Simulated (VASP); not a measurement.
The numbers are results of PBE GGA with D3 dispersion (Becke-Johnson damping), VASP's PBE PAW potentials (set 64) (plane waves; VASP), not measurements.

VASP input:

**POSCAR**
```
WSe2 on Ag
1
    5.6811260000     0.0000000000     0.0000000000
   -2.8405630000     4.9200000000     0.0000000000
    0.0000000000     0.0000000000    28.3277680000
Ag W Se
16 3 6
Direct
  0.0000000000   0.0000000000   0.2647580000
  0.3333330000   0.1666670000   0.3481160000
  0.1666670000   0.3333330000   0.4314750000
  0.0000000000   0.0000000000   0.5148340000
  0.0000000000   0.5000000000   0.2647580000
  0.3333330000   0.6666670000   0.3481160000
  0.1666670000   0.8333330000   0.4314750000
  0.0000000000   0.5000000000   0.5148340000
  0.5000000000   0.0000000000   0.2647580000
  0.8333330000   0.1666670000   0.3481160000
  0.6666670000   0.3333330000   0.4314750000
  0.5000000000   0.0000000000   0.5148340000
  0.5000000000   0.5000000000   0.2647580000
  0.8333330000   0.6666670000   0.3481160000
  0.6666670000   0.8333330000   0.4314750000
  0.5000000000   0.5000000000   0.5148340000
  0.5000000000   0.3333330000   0.6762240000
  0.8333330000   0.0000000000   0.6762240000
  0.1666670000   0.6666670000   0.6762240000
  0.5000000000   0.6666670000   0.7352420000
  0.5000000000   0.6666670000   0.6172070000
  0.8333330000   0.3333330000   0.7352420000
  0.8333330000   0.3333330000   0.6172070000
  0.1666670000   0.0000000000   0.7352420000
  0.1666670000   0.0000000000   0.6172070000
```

INCAR:
```
SYSTEM = WSe2 on Ag
PREC = Normal; ENCUT = 350; LREAL = Auto
LASPH = .True.; SYMPREC = 1E-4
EDIFF = 1E-5; NELM = 100; NELMIN = 4
ALGO = Normal; LMAXMIX = 6
ISMEAR = 1; SIGMA = 0.1
GGA = PE; IVDW = 12
IBRION = 2; NSW = 70; ISIF = 2
EDIFFG = -0.03
LWAVE = .True.; LCHARG = .False.
DIPOL = 0.5 0.5 0.5
LDIPOL = .True.; IDIPOL = 3
```

### KPOINTS
```
kpoints
0
gamma
5 5 1
```

POTCAR, in this order: Ag W Se (PBE.64 set). Program: vasp_std.

The resulting files:

File OSZICAR:
```
...
DAV:   6    -0.105247856347E+03   -0.34833E-05   -0.11803E-04  1516   0.512E-02    0.191E-02
DAV:   7    -0.105247854344E+03    0.20031E-05   -0.16924E-04   990   0.582E-02    0.105E-02
DAV:   8    -0.105247851162E+03    0.31820E-05   -0.37149E-05   842   0.306E-02
  27 F= -.11733179E+03 E0= -.11732654E+03  d E =-.242301E-02
       N       E                     dE             d eps       ncg     rms          rms(c)
DAV:   1    -0.105243061873E+03    0.47925E-02   -0.70681E-01  1380   0.199E+00    0.112E-01
DAV:   2    -0.105243717438E+03   -0.65557E-03   -0.72331E-03  1520   0.312E-01    0.839E-02
DAV:   3    -0.105244271252E+03   -0.55381E-03   -0.12595E-02  1596   0.530E-01    0.108E-01
DAV:   4    -0.105243513553E+03    0.75770E-03   -0.64164E-03  1634   0.388E-01    0.363E-02
DAV:   5    -0.105243502207E+03    0.11346E-04   -0.21786E-04  1490   0.743E-02    0.267E-02
DAV:   6    -0.105243504081E+03   -0.18742E-05   -0.63085E-05  1120   0.398E-02
  28 F= -.11733251E+03 E0= -.11732731E+03  d E =-.313609E-02
       N       E                     dE             d eps       ncg     rms          rms(c)
DAV:   1    -0.105239879607E+03    0.36226E-02   -0.62876E-01  1380   0.189E+00    0.134E-01
DAV:   2    -0.105240496526E+03   -0.61692E-03   -0.67739E-03  1496   0.271E-01    0.637E-02
DAV:   3    -0.105240937732E+03   -0.44121E-03   -0.58960E-03  1566   0.370E-01    0.959E-02
DAV:   4    -0.105240446690E+03    0.49104E-03   -0.40673E-03  1414   0.301E-01    0.404E-02
DAV:   5    -0.105240446438E+03    0.25142E-06   -0.12987E-04  1278   0.488E-02    0.221E-02
DAV:   6    -0.105240447486E+03   -0.10482E-05   -0.62289E-05  1210   0.318E-02
  29 F= -.11733420E+03 E0= -.11732907E+03  d E =-.169929E-02
       N       E                     dE             d eps       ncg     rms          rms(c)
DAV:   1    -0.105223173995E+03    0.17272E-01   -0.56496E+00  1380   0.567E+00    0.405E-01
DAV:   2    -0.105228515041E+03   -0.53410E-02   -0.58411E-02  1486   0.744E-01    0.187E-01
DAV:   3    -0.105228614580E+03   -0.99539E-04   -0.36568E-03  1584   0.290E-01    0.135E-01
DAV:   4    -0.105228976641E+03   -0.36206E-03   -0.12000E-02  1604   0.528E-01    0.148E-01
DAV:   5    -0.105228460680E+03    0.51596E-03   -0.10509E-02  1676   0.473E-01    0.511E-02
DAV:   6    -0.105228298991E+03    0.16169E-03   -0.15786E-03  1494   0.177E-01    0.242E-02
DAV:   7    -0.105228310628E+03   -0.11637E-04   -0.16040E-04  1430   0.386E-02    0.146E-02
DAV:   8    -0.105228306193E+03    0.44347E-05   -0.58086E-06   870   0.690E-03
  30 F= -.11733635E+03 E0= -.11733142E+03  d E =-.384532E-02
       N       E                     dE             d eps       ncg     rms          rms(c)
DAV:   1    -0.105226172486E+03    0.21381E-02   -0.20469E-01  1380   0.108E+00    0.102E-01
DAV:   2    -0.105226414473E+03   -0.24199E-03   -0.26532E-03  1558   0.150E-01    0.539E-02
DAV:   3    -0.105226448724E+03   -0.34251E-04   -0.49098E-04  1532   0.997E-02    0.420E-02
DAV:   4    -0.105226469865E+03   -0.21140E-04   -0.14086E-03  1086   0.179E-01    0.393E-02
DAV:   5    -0.105226409808E+03    0.60056E-04   -0.43641E-04   998   0.104E-01    0.169E-02
DAV:   6    -0.105226407737E+03    0.20716E-05   -0.22722E-05   986   0.298E-02
  31 F= -.11733717E+03 E0= -.11733227E+03  d E =-.816786E-03
       N       E                     dE             d eps       ncg     rms          rms(c)
DAV:   1    -0.105223969757E+03    0.24401E-02   -0.17840E-01  1380   0.101E+00    0.951E-02
DAV:   2    -0.105224185347E+03   -0.21559E-03   -0.23540E-03  1552   0.147E-01    0.531E-02
DAV:   3    -0.105224335804E+03   -0.15046E-03   -0.19310E-03  1586   0.206E-01    0.576E-02
DAV:   4    -0.105224188445E+03    0.14736E-03   -0.20131E-03  1148   0.213E-01    0.326E-02
DAV:   5    -0.105224173197E+03    0.15248E-04   -0.14588E-04  1000   0.607E-02    0.151E-02
DAV:   6    -0.105224173040E+03    0.15697E-06   -0.17341E-05   950   0.259E-02
  32 F= -.11733747E+03 E0= -.11733260E+03  d E =-.111691E-02
       N       E                     dE             d eps       ncg     rms          rms(c)
DAV:   1    -0.105221644194E+03    0.25290E-02   -0.38014E-01  1380   0.147E+00    0.790E-02
DAV:   2    -0.105221924931E+03   -0.28074E-03   -0.30740E-03  1512   0.185E-01    0.443E-02
DAV:   3    -0.105222000493E+03   -0.75562E-04   -0.10895E-03  1598   0.153E-01    0.484E-02
DAV:   4    -0.105221918994E+03    0.81499E-04   -0.11655E-03  1168   0.164E-01    0.328E-02
DAV:   5    -0.105221906677E+03    0.12316E-04   -0.11958E-04  1184   0.551E-02    0.128E-02
DAV:   6    -0.105221907344E+03   -0.66608E-06   -0.28916E-05   964   0.308E-02
  33 F= -.11733828E+03 E0= -.11733342E+03  d E =-.815455E-03
       N       E                     dE             d eps       ncg     rms          rms(c)
DAV:   1    -0.105220562487E+03    0.13442E-02   -0.88602E-02  1380   0.709E-01    0.383E-02
DAV:   2    -0.105220627756E+03   -0.65270E-04   -0.71319E-04  1510   0.914E-02    0.208E-02
DAV:   3    -0.105220628130E+03   -0.37368E-06   -0.55020E-05  1016   0.400E-02    0.179E-02
DAV:   4    -0.105220630379E+03   -0.22485E-05   -0.10329E-04   856   0.498E-02    0.154E-02
DAV:   5    -0.105220630867E+03   -0.48788E-06   -0.13052E-04   896   0.532E-02    0.114E-02
DAV:   6    -0.105220626235E+03    0.46317E-05   -0.38290E-05   832   0.278E-02
  34 F= -.11733849E+03 E0= -.11733361E+03  d E =-.102167E-02
       N       E                     dE             d eps       ncg     rms          rms(c)
DAV:   1    -0.105217501263E+03    0.31296E-02   -0.35415E-01  1380   0.142E+00    0.756E-02
DAV:   2    -0.105217762221E+03   -0.26096E-03   -0.28448E-03  1516   0.179E-01    0.423E-02
DAV:   3    -0.105217844496E+03   -0.82275E-04   -0.11604E-03  1608   0.157E-01    0.475E-02
DAV:   4    -0.105217756796E+03    0.87701E-04   -0.12036E-03  1160   0.167E-01    0.312E-02
DAV:   5    -0.105217745392E+03    0.11404E-04   -0.10005E-04  1128   0.506E-02    0.130E-02
DAV:   6    -0.105217745641E+03   -0.24956E-06   -0.28335E-05   954   0.290E-02
  35 F= -.11733858E+03 E0= -.11733369E+03  d E =-.111671E-02
       N       E                     dE             d eps       ncg     rms          rms(c)
DAV:   1    -0.105219076843E+03   -0.13315E-02   -0.73903E-02  1380   0.647E-01    0.350E-02
DAV:   2    -0.105219129898E+03   -0.53055E-04   -0.60572E-04  1516   0.822E-02    0.209E-02
DAV:   3    -0.105219148074E+03   -0.18176E-04   -0.27772E-04  1064   0.789E-02    0.238E-02
DAV:   4    -0.105219126269E+03    0.21805E-04   -0.27403E-04   920   0.796E-02    0.147E-02
DAV:   5    -0.105219121958E+03    0.43109E-05   -0.38107E-05   852   0.283E-02
  36 F= -.11733860E+03 E0= -.11733371E+03  d E =-.113189E-02
       N       E                     dE             d eps       ncg     rms          rms(c)
DAV:   1    -0.105218662563E+03    0.46371E-03   -0.83338E-03  1380   0.217E-01    0.117E-02
DAV:   2    -0.105218668701E+03   -0.61377E-05   -0.67725E-05  1468   0.283E-02    0.885E-03
DAV:   3    -0.105218671426E+03   -0.27250E-05   -0.42293E-05   864   0.304E-02    0.823E-03
DAV:   4    -0.105218668885E+03    0.25405E-05   -0.48361E-05   822   0.335E-02
  37 F= -.11733861E+03 E0= -.11733372E+03  d E =-.113831E-02
       N       E                     dE             d eps       ncg     rms          rms(c)
DAV:   1    -0.105216464391E+03    0.22070E-02   -0.32241E-01  1380   0.136E+00    0.104E-01
DAV:   2    -0.105216776406E+03   -0.31201E-03   -0.33950E-03  1550   0.193E-01    0.479E-02
DAV:   3    -0.105217103268E+03   -0.32686E-03   -0.41813E-03  1606   0.310E-01    0.827E-02
DAV:   4    -0.105216742950E+03    0.36032E-03   -0.23537E-03  1270   0.230E-01    0.319E-02
DAV:   5    -0.105216748293E+03   -0.53428E-05   -0.53921E-05  1040   0.279E-02
  38 F= -.11733901E+03 E0= -.11733405E+03  d E =-.399791E-03
```

OUTCAR:
```
------------------------ aborting loop because EDIFF is reached ----------------------------------------
 Edisp (eV)  -12.12226
  FORCE on cell =-STRESS in cart. coord.  units (eV):
  Direction    XX          YY          ZZ          XY          YZ          ZX
  --------------------------------------------------------------------------------------
  Total       2.49306     2.49306    -1.70372    -0.00000     0.00000     0.00000
  in kB       5.04465     5.04466    -3.44745    -0.00000     0.00000     0.00000
  external pressure =        2.21 kB  Pullay stress =        0.00 kB
  volume of cell :      791.79
      direct lattice vectors                 reciprocal lattice vectors
     5.681126000  0.000000000  0.000000000     0.176021444  0.101626016  0.000000000
    -2.840563000  4.920000000  0.000000000     0.000000000  0.203252033  0.000000000
     0.000000000  0.000000000 28.327768000     0.000000000  0.000000000  0.035301052
 POSITION                                       TOTAL-FORCE (eV/Angst)
 -----------------------------------------------------------------------------------
      2.83880      4.91931      7.54906         0.001886      0.001604     -0.006142
      1.42258      0.82339      9.93646        -0.002689     -0.005684      0.014421
      0.00000      1.64000     12.28022        -0.000000      0.000000     -0.000090
      0.02192      0.00001     14.63524        -0.008307      0.000198      0.004377
     -1.41999      2.46188      7.54906         0.000447     -0.002435     -0.006142
     -0.00409      3.28030      9.93646         0.006267      0.000513      0.014421
     -1.41815      4.09457     12.27840         0.005490      0.000120     -0.003906
      4.24989      2.44101     14.63524         0.004325      0.007096      0.004377
      2.84056      0.00000      7.54738        -0.000000      0.000000     -0.008407
      4.26263      0.81632      9.93646        -0.003578      0.005171      0.014421
      2.83480      1.64087     12.27840        -0.002641     -0.004815     -0.003906
      2.84056      0.00000     14.62699        -0.000000      0.000000      0.024060
      1.42176      2.45881      7.54906        -0.002332      0.000831     -0.006142
      2.84056      3.28000      9.93531        -0.000000      0.000000      0.013343
      1.42392      4.10455     12.27840        -0.002849      0.004695     -0.003906
      1.40932      2.47898     14.63524         0.003983     -0.007293      0.004377
      1.89407      1.63876     19.05611         0.009851     -0.008252      0.001999
      4.73302      0.00031     19.05611        -0.012072     -0.004405      0.001999
     -0.94596      3.28093     19.05611         0.002221      0.012657      0.001999
      0.94937      3.27624     20.73968        -0.006683      0.011169      0.002992
      0.94716      3.27954     17.36710         0.009503     -0.011189     -0.023376
      3.78942      1.64406     20.73968        -0.006331     -0.011372      0.002992
      3.78767      1.64049     17.36710         0.004938      0.013825     -0.023376
     -1.89822      4.91971     20.73968         0.013014      0.000203      0.002992
     -1.89426      4.91997     17.36710        -0.014442     -0.002636     -0.023376
 -----------------------------------------------------------------------------------
    total drift:                                0.000031      0.000019      0.175902
  FREE ENERGIE OF THE ION-ELECTRON SYSTEM (eV)
  ---------------------------------------------------
  free  energy   TOTEN  =      -117.3390058114 eV

  energy  without entropy=     -117.3241284165  energy(sigma->0) =     -117.33404668

 reached required accuracy - stopping structural energy minimisation
```
(Selected blocks of OUTCAR.)

File CONTCAR:
```
WSe2 on Ag
   1.00000000000000
     5.6811259999999999    0.0000000000000000    0.0000000000000000
    -2.8405629999999999    4.9199999999999999    0.0000000000000000
     0.0000000000000000    0.0000000000000000   28.3277679999999989
  Ag              W               Se
    16     3     6
Direct
     0.9996188301807116    0.9998599030354837    0.2664896686186844
     0.3340818364559515    0.1673557872911715    0.3507674058364272
     0.1666669999999968    0.3333330000000032    0.4335046736467034
     0.0038589115431362    0.0000010608191544    0.5166394662167122
     0.0002410728547726    0.5003811698192884    0.2664896686186844
     0.3326442127088285    0.6667270491647708    0.3507674058364272
     0.1664895127157489    0.8322296621884244    0.4334403298703777
     0.9961421492760182    0.4961410884568639    0.5166394662167122
     0.5000000000000000    0.0000000000000000    0.2664303697020624
     0.8332729508352292    0.1659181635440484    0.3507674058364272
     0.6657411494726656    0.3335104872842512    0.4334403298703777
     0.5000000000000000    0.0000000000000000    0.5163482507678894
     0.5001400969645164    0.4997589271452273    0.2664896686186844
     0.8333330000000032    0.6666669999999968    0.3507269673544894
     0.6677703378115756    0.8342588505273344    0.4334403298703777
     0.4999989391808455    0.5038578507239818    0.5166394662167122
     0.4999370165271031    0.3330815120601695    0.6727006734882405
     0.8331444955330664    0.0000629834728969    0.6727006734882405
     0.1669184879398305    0.6668555044669336    0.6727006734882405
     0.5000599530288522    0.6659020878615688    0.7321325847925751
     0.5000060928743774    0.6665722525846604    0.6130767840199284
     0.8340979121384312    0.3341578651672834    0.7321325847925751
     0.8334277474153396    0.3334338402897166    0.6130767840199284
     0.1658421348327166    0.9999400469711480    0.7321325847925751
     0.1665661597102833    0.9999939071256227    0.6130767840199284
```

The cell is a stack of two materials on one in-plane lattice, which is held fixed. The silver is compressed in the plane to fit WSe2 (Ag–Ag 2.84 Å), so its layers are not those of unstrained Ag(111).
